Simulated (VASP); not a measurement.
A cell of Pt3Ti (L1_2) near equilibrium:

```
Pt3Ti
1.0
    3.94530     0.00000     0.00000
    0.00000     3.94530     0.00000
    0.00000     0.00000     3.94530
Ti Pt
1 3
Cartesian
  0.00000   0.00000   0.00000
  0.00000   1.97265   1.97265
  1.97265   0.00000   1.97265
  1.97265   1.97265   0.00000
```

Calculation: PBE GGA, VASP's PBE PAW potentials (set 64) (plane waves; VASP).

```
run               ΔE (meV/atom)   σxx   σyy   σzz  largest shear component, with its sign (GPa)  largest force (eV/Å)
----------------  -------------  ----  ----  ----  --------------------------------------------  --------------------
as it is                    0.0  0.21  0.21  0.21                                          0.00                 0.000
after one change            2.2  0.18  0.38  0.36                                          0.00                 0.354
```
Stress is in GPa, positive when the cell is compressed.

Task: Name the change that produced these shifts.
A) biaxial strain of -2.0 % in the xy plane
B) atom 3 (Pt) moved by 0.050 Å along z
C) biaxial strain of +1.5 % in the yz plane
D) atom 2 (Pt) moved by 0.150 Å along z

Result: B, atom 3 (Pt) moved by 0.050 Å along z

The compound is Pt3Ti in the L1_2 structure.
